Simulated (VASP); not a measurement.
All values below come from PBE GGA, VASP's PBE PAW potentials (set 64) (plane waves; VASP 6.6.1).

A VASP calculation is set up with these files.

**INCAR**
```
# general
SYSTEM   =  Fe
PREC     =  Accurate
ENCUT    =  300
LREAL    =  .FALSE.
LASPH    =  .TRUE.

# electronic loop
EDIFF    =  1E-6
NELM     =  100
ALGO     =  Normal
LMAXMIX  =  4

# smearing
ISMEAR   =  -1
SIGMA    =  0.1

# functional
GGA      =  PE

# spin
ISPIN    =  2

# ions
ISIF     =  2

# output
LWAVE    =  .FALSE.
LCHARG   =  .FALSE.
LORBIT   =  11
```

KPOINTS:
```
Automatic mesh
0
Gamma
13 13 13
0 0 0
```

**POSCAR**
```
Fe
1
   -1.4529930000     1.4529930000     1.4529930000
    1.4529930000    -1.4529930000     1.4529930000
    1.4529930000     1.4529930000    -1.4529930000
Fe
1
Direct
  0.0000000000   0.0000000000   0.0000000000
```

POTCAR, in this order: Fe (PBE.64 set). Program: vasp_std. The INCAR's line for the spin-polarised start is left out here.

At this cut-off the stress carries a Pulay error, which pulls relaxed volumes low. The run has a spin-polarised start.

Predict the energy per atom (σ→0), cell moment, pressure, band gap (on the k-mesh).

The energy per atom (σ→0) is -8.209 eV/atom and the cell moment comes out as 2.36 μB. The band gap (on the k-mesh) is none (metal, semimetal or under 0.01 eV) and the pressure is -11.16 GPa.

File OSZICAR:
```
...
DAV:   8    -0.823436096380E+01    0.81163E-02   -0.78365E-03  4148   0.786E-01    0.129E+00
DAV:   9    -0.822824194648E+01    0.61190E-02   -0.95580E-03  4434   0.794E-01    0.272E-01
DAV:  10    -0.822801948045E+01    0.22247E-03   -0.10480E-03  3638   0.465E-01    0.290E-02
DAV:  11    -0.822803261236E+01   -0.13132E-04   -0.33817E-05  3640   0.755E-02    0.353E-02
DAV:  12    -0.822802773329E+01    0.48791E-05   -0.56357E-06  3586   0.216E-02    0.134E-02
DAV:  13    -0.822802886531E+01   -0.11320E-05   -0.18498E-07  1738   0.534E-03    0.832E-03
DAV:  14    -0.822802955233E+01   -0.68702E-06   -0.54529E-07  1710   0.700E-03
   1 F= -.82280296E+01 E0= -.82090393E+01  d E =-.379805E-01  mag=     2.3593
```

The structure is ferromagnetic bcc Fe, from a computed database's entry with its lattice scaled. The cell is stretched beyond its equilibrium volume and was not relaxed, which is the main reason for the negative pressure.
